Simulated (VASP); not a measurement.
These are PBEsol GGA, VASP's PBE PAW potentials (set 64) (plane waves; VASP 6.6.1) values and carry that method's errors.

Input for VASP

**INCAR**
```
ALGO = Normal
EDIFF = 1E-6
ENCUT = 300
GGA = PS
ISIF = 2
ISMEAR = 0
LASPH = T
LCHARG = F
LMAXMIX = 4
LREAL = Auto
LWAVE = F
NELM = 100
PREC = Accurate
SIGMA = 0.02
SYSTEM = FeSi2
```

**KPOINTS**
```
kpoints
0
G
 4 4 3
```

### POSCAR
```
FeSi2
1
    4.9071550000    -3.8488200000     0.0000000000
    4.9071550000     3.8488200000     0.0000000000
    0.0000000000     0.0000000000     7.7500300000
Fe Si
8 16
Direct
  0.7907330000   0.2076440000   0.3188270000
  0.1942260000   0.8140330000   0.6867140000
  0.6830030000   0.3130120000   0.8226130000
  0.2869130000   0.6767840000   0.1904380000
  0.7078010000   0.7108820000   0.0056510000
  0.2864300000   0.2980220000  -0.0073140000
  0.7760340000   0.7720640000   0.5238140000
  0.2090470000   0.2308770000   0.5052850000
  0.5776650000   0.6475280000   0.7212240000
  0.4382790000   0.3201690000   0.2586720000
  0.8951280000   0.8315280000   0.2193440000
  0.0697950000   0.1763490000   0.7789130000
  0.6800140000   0.5796000000   0.2710610000
  0.3355930000   0.4131040000   0.7336870000
  0.8452410000   0.9070240000   0.7854150000
  0.1950670000   0.0833420000   0.2297590000
  0.8651940000   0.4115700000   0.5430790000
  0.1400620000   0.5970780000   0.4504610000
  0.6417580000   0.0810040000   0.0474770000
  0.3552890000   0.8998190000   0.9381710000
  0.4169950000   0.8765310000   0.4465620000
  0.6175200000   0.1470260000   0.5521570000
  0.0838420000   0.6424930000   0.9436010000
  0.9083710000   0.3625160000   0.0343900000
```

POTCAR, in this order: Fe Si (PBE.64 set). Program: vasp_std.

What VASP printed:

File OUTCAR:
```
 ion  position               nearest neighbor table
   1  0.791  0.208  0.319-  22 2.19  10 2.19  17 2.27  13 2.29  11 2.41  19 2.50  16 2.55  24 2.58
                             8 3.02
   2  0.194  0.814  0.687-  15 2.25  20 2.31  12 2.32  18 2.35   9 2.38  21 2.41  23 2.44  14 2.47
                             7 2.96   8 2.98
   3  0.683  0.313  0.823-   9 2.18  14 2.22  24 2.23  19 2.32  12 2.38  22 2.42  15 2.51  17 2.59
                             6 2.82   5 2.89
   4  0.287  0.677  0.190-  10 2.26  18 2.32  23 2.33  11 2.41  13 2.46  16 2.48  20 2.49  21 2.58
                             6 2.82   5 3.04
   5  0.708  0.711  0.006-  13 2.24  24 2.24  11 2.26  19 2.27  20 2.29  23 2.33  15 2.38   9 2.41
                             3 2.89   4 3.04
   6  0.286  0.298  0.993-  14 2.18  23 2.25  10 2.29  24 2.32  19 2.34  12 2.37  16 2.42  20 2.45
                             4 2.82   3 2.82
   7  0.776  0.772  0.524-  17 2.19   9 2.22  21 2.26  15 2.28  22 2.32  18 2.34  13 2.45  11 2.53
                             2 2.96
   8  0.209  0.231  0.505-  17 2.19  18 2.26  21 2.33  16 2.33  14 2.34  12 2.35  22 2.50  10 2.53
                             2 2.98   1 3.02
   9  0.578  0.648  0.721-   3 2.18   7 2.22  14 2.34   2 2.38   5 2.41  17 2.46  20 2.49  21 2.63
                            15 2.63
  10  0.438  0.320  0.259-   1 2.19   4 2.26   6 2.29  16 2.37  19 2.37  13 2.46   8 2.53  22 2.65
                            18 2.67
  11  0.895  0.832  0.219-   5 2.26  13 2.33  19 2.35   1 2.41   4 2.41   7 2.53  18 2.57  23 2.58
                            16 2.72
  12  0.070  0.176  0.779-   2 2.32   8 2.35   6 2.37   3 2.38  24 2.39  15 2.43  20 2.49  14 2.49
                            17 2.50
  13  0.680  0.580  0.271-   5 2.24   1 2.29  11 2.33   7 2.45   4 2.46  10 2.46  17 2.51  24 2.51
                            21 2.55
  14  0.336  0.413  0.734-   6 2.18   3 2.22   8 2.34   9 2.34  23 2.47   2 2.47  12 2.49  22 2.54
                            18 2.64
  15  0.845  0.907  0.785-   2 2.25   7 2.28  23 2.30   5 2.38  12 2.43  19 2.50   3 2.51  22 2.55
                             9 2.63
  16  0.195  0.083  0.230-   8 2.33  21 2.36  10 2.37   6 2.42   4 2.48   1 2.55  20 2.62  24 2.65
                            11 2.72  19 3.12
  17  0.865  0.412  0.543-   7 2.19   8 2.19   1 2.27  18 2.40   9 2.46  12 2.50  13 2.51  22 2.52
                             3 2.59
  18  0.140  0.597  0.450-   8 2.26   4 2.32   7 2.34   2 2.35  17 2.40  11 2.57  14 2.64  10 2.67
                            21 2.73
  19  0.642  0.081  0.047-   5 2.27   3 2.32   6 2.34  11 2.35  10 2.37  20 2.48  15 2.50   1 2.50
                            24 2.69  16 3.12
  20  0.355  0.900  0.938-   5 2.29   2 2.31   6 2.45  19 2.48   9 2.49  12 2.49   4 2.49  23 2.60
                            16 2.62
  21  0.417  0.877  0.447-   7 2.26   8 2.33  16 2.36   2 2.41  22 2.47  13 2.55   4 2.58   9 2.63
                            18 2.73
  22  0.618  0.147  0.552-   1 2.19   7 2.32   3 2.42  21 2.47   8 2.50  17 2.52  14 2.54  15 2.55
                            10 2.65
  23  0.084  0.642  0.944-   6 2.25  15 2.30   5 2.33   4 2.33  24 2.38   2 2.44  14 2.47  11 2.58
                            20 2.60
  24  0.908  0.363  0.034-   3 2.23   5 2.24   6 2.32  23 2.38  12 2.39  13 2.51   1 2.58  16 2.65
                            19 2.69
  LATTYP: Found a base centered orthorhombic cell.
 ALAT       =     7.6976400000
 B/A-ratio  =     1.2749764863
 C/A-ratio  =     1.0068059821
 Subroutine PRICEL returns:
 Original cell was already a primitive cell.
 Subroutine GETGRP returns: Found  1 space group operations
The static configuration has the point symmetry C_1 .
The dynamic configuration has the point symmetry C_1 .
 Subroutine INISYM returns: Found  1 space group operations
 Subroutine IBZKPT returns following result:
 Found     26 irreducible k-points:

 Following reciprocal coordinates:
            Coordinates               Weight
  0.000000  0.000000  0.000000      1.000000
  0.250000  0.000000  0.000000      2.000000
  0.000000 -0.250000  0.000000      2.000000
  0.500000  0.000000  0.000000      1.000000
  0.000000  0.500000  0.000000      1.000000
  0.250000  0.250000  0.000000      2.000000
  0.500000  0.250000  0.000000      2.000000
 -0.250000  0.500000  0.000000      2.000000
 -0.250000  0.250000  0.000000      2.000000
  0.500000  0.500000  0.000000      1.000000
  0.000000  0.000000  0.333333      2.000000
...
```

OSZICAR:
```
       N       E                     dE             d eps       ncg     rms          rms(c)
DAV:   1     0.748167730269E+03    0.74817E+03   -0.35193E+04  4004   0.108E+03
DAV:   2    -0.846473062098E+02   -0.83282E+03   -0.80664E+03  4004   0.346E+02
DAV:   3    -0.187308545021E+03   -0.10266E+03   -0.95692E+02  5734   0.118E+02
DAV:   4    -0.191990002292E+03   -0.46815E+01   -0.46376E+01  5768   0.315E+01
DAV:   5    -0.192076999273E+03   -0.86997E-01   -0.86604E-01  5752   0.440E+00    0.522E+01
DAV:   6    -0.236180170291E+03   -0.44103E+02   -0.74173E+02  6020   0.181E+02    0.754E+01
DAV:   7    -0.172779172770E+03    0.63401E+02   -0.35975E+02  6071   0.167E+02    0.190E+01
DAV:   8    -0.176303964929E+03   -0.35248E+01   -0.37625E+01  5872   0.437E+01    0.171E+01
DAV:   9    -0.176721916587E+03   -0.41795E+00   -0.23877E+01  6008   0.534E+01    0.188E+01
DAV:  10    -0.173935852368E+03    0.27861E+01   -0.10466E+01  6376   0.331E+01    0.553E+00
DAV:  11    -0.173943406578E+03   -0.75542E-02   -0.12822E+00  6240   0.100E+01    0.451E+00
DAV:  12    -0.173888626109E+03    0.54780E-01   -0.28780E-01  6080   0.562E+00    0.285E+00
DAV:  13    -0.173923239670E+03   -0.34614E-01   -0.36455E-01  6096   0.714E+00    0.324E+00
DAV:  14    -0.173862275879E+03    0.60964E-01   -0.23824E-01  6104   0.578E+00    0.120E+00
DAV:  15    -0.173861294418E+03    0.98146E-03   -0.32471E-02  6088   0.187E+00    0.102E+00
DAV:  16    -0.173858819590E+03    0.24748E-02   -0.89214E-03  6016   0.100E+00    0.669E-01
DAV:  17    -0.173858441735E+03    0.37785E-03   -0.22456E-03  6088   0.537E-01    0.585E-01
DAV:  18    -0.173857836269E+03    0.60547E-03   -0.19990E-03  6040   0.334E-01    0.329E-01
DAV:  19    -0.173857917225E+03   -0.80956E-04   -0.94511E-04  6048   0.344E-01    0.271E-01
DAV:  20    -0.173857737443E+03    0.17978E-03   -0.57718E-04  6112   0.285E-01    0.138E-01
DAV:  21    -0.173857726305E+03    0.11138E-04   -0.86704E-05  6048   0.742E-02    0.805E-02
DAV:  22    -0.173857718723E+03    0.75819E-05   -0.39109E-05  5856   0.738E-02    0.624E-02
DAV:  23    -0.173857712630E+03    0.60931E-05   -0.21195E-05  6032   0.327E-02    0.129E-02
DAV:  24    -0.173857712449E+03    0.18136E-06   -0.23243E-06  2520   0.165E-02
   1 F= -.17385771E+03 E0= -.17385771E+03  d E =-.329539E-11
```

OUTCAR:
```
------------------------ aborting loop because EDIFF is reached ----------------------------------------
  FORCE on cell =-STRESS in cart. coord.  units (eV):
  Direction    XX          YY          ZZ          XY          YZ          ZX
  --------------------------------------------------------------------------------------
  Total        5.6774303      8.9373995      5.0293105      0.9572141     -2.7313574     -1.6220344
  in kB       31.0721739     48.9137544     27.5250601      5.2387647    -14.9485255     -8.8772795
  external PRESSURE =      35.8369961 kB  Pullay stress =       0.0000000 kB
  volume of cell :      292.75
      direct lattice vectors                 reciprocal lattice vectors
     4.907155000 -3.848820000  0.000000000     0.101892033 -0.129909946  0.000000000
     4.907155000  3.848820000  0.000000000     0.101892033  0.129909946  0.000000000
     0.000000000  0.000000000  7.750030000     0.000000000  0.000000000  0.129031759
 POSITION                                       TOTAL-FORCE (eV/Angst)
 -----------------------------------------------------------------------------------
      4.89919     -2.24420      2.47092         0.765487     -3.036024     -1.259154
      4.94768      2.38553      5.32205        -0.389194      0.129623      0.157694
      4.88760     -1.42403      6.37528        -0.306992     -1.888567     -0.170814
      4.72901      1.50054      1.47590         2.382015      0.603498     -0.795980
      6.96170      0.01186      0.04380         0.016906      0.258659     -0.996350
      2.86800      0.04462      7.69335        -1.703771     -0.905005      1.237255
      7.59676     -0.01528      4.05957         2.158131      0.518996     -2.708718
      2.15878      0.08402      3.91597        -0.533150     -1.860442     -0.465636
      6.01221      0.26889      5.58951         1.609946      1.356083      0.473553
      3.72182     -0.45458      2.00472         0.137091      1.758468      1.395161
      8.47297     -0.24478      1.69992         1.868372     -1.110571      1.671675
      1.20787      0.41011      6.03660         0.556257     -0.527306     -1.134615
      6.18112     -0.38648      2.10073        -1.357388      0.760154      0.670974
      3.67397      0.29833      5.68610        -0.626214      0.671777     -1.645388
      8.59864      0.23779      6.08699        -0.989732      1.761568     -1.180113
      1.36620     -0.43001      1.78064        -1.896468      1.427389     -0.575398
      6.26528     -1.74592      4.20888        -1.297846     -0.013789      0.845352
      3.61726      1.75897      3.49109         1.319031     -0.142825     -0.292393
      3.54671     -2.15824      0.36795         0.974676      0.995403     -0.608865
      6.15901      2.09580      7.27085        -0.443110      0.036204      0.623771
      6.34753      1.76867      3.46087        -2.071941     -0.308216      1.023589
      3.75175     -1.81085      4.27923        -0.574628      0.841240      1.152641
      3.56424      2.15015      7.31294         1.403438     -0.922298      0.837273
      6.23644     -2.10090      0.26652        -1.000914     -0.404019      1.744485
 -----------------------------------------------------------------------------------
    total drift:                                0.005366     -0.000746      0.004237
  FREE ENERGIE OF THE ION-ELECTRON SYSTEM (eV)
  ---------------------------------------------------
  free  energy   TOTEN  =      -173.8577124486 eV

  energy  without entropy=     -173.8577124486  energy(sigma->0) =     -173.85771245
```
(Selected blocks of OUTCAR.)

OUTCAR:
```
 val. band max:        9.5129677509   @ k =   0.5000   0.5000   0.0000

 cond. band min:       9.8389752857   @ k =   0.0000   0.0000   0.3333


 Fermi energy:         9.5980157574

 k-point     1 :       0.0000    0.0000    0.0000
  band No.  band energies     occupation
      1      -4.2959      2.00000
      2      -2.1747      2.00000
      3      -2.0116      2.00000
      4      -1.0565      2.00000
      5      -0.7329      2.00000
      6      -0.5271      2.00000
      7      -0.0205      2.00000
      8       0.5690      2.00000
      9       0.7441      2.00000
     10       0.9754      2.00000
     11       1.2090      2.00000
     12       1.4123      2.00000
     13       1.8352      2.00000
     14       2.0217      2.00000
     15       2.5769      2.00000
     16       2.8228      2.00000
     17       3.1429      2.00000
     18       3.3789      2.00000
     19       3.5233      2.00000
     20       3.8802      2.00000
     21       4.0567      2.00000
     22       4.4877      2.00000
     23       4.7580      2.00000
     24       4.9605      2.00000
     25       5.5720      2.00000
     26       5.6473      2.00000
     27       5.9047      2.00000
     28       5.9718      2.00000
     29       6.2593      2.00000
     30       6.2930      2.00000
     31       6.3152      2.00000
     32       6.5666      2.00000
     33       6.7135      2.00000
     34       6.7385      2.00000
     35       6.8624      2.00000
     36       6.9249      2.00000
     37       7.0792      2.00000
     38       7.1956      2.00000
     39       7.2322      2.00000
     40       7.3320      2.00000
     41       7.4153      2.00000
     42       7.4676      2.00000
     43       7.5211      2.00000
     44       7.5611      2.00000
     45       7.6377      2.00000
     46       7.7217      2.00000
     47       7.7767      2.00000
     48       7.8220      2.00000
     49       7.9260      2.00000
     50       7.9698      2.00000
     51       8.0342      2.00000
...
```

At this cut-off the stress carries a Pulay error, which pulls relaxed volumes low.

The structure is a computed database's FeSi2 entry (space group 64) with its atoms displaced at random from their sites, which removes the symmetry and gives the large forces. The energy, stress and band edges belong to this distorted structure, not to the equilibrium crystal. The cell was not relaxed at this level. The run is not spin-polarised, so no magnetic state was tried.
